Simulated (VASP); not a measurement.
Computed with PBEsol GGA, VASP's PBE PAW potentials (set 64) (plane waves; VASP).

Gaps are without spin-orbit coupling.

Order these relaxed crystals by band gap, smallest first: NaH, Fm-3m (225); B, R-3m (166); MnF2, P4_2/mnm (136); Sr3SbN, Pm-3m (221).

Sr3SbN, Pm-3m (221) (0.15 eV), B, R-3m (166) (1.32 eV), MnF2, P4_2/mnm (136) (2.05 eV), NaH, Fm-3m (225) (3.63 eV)
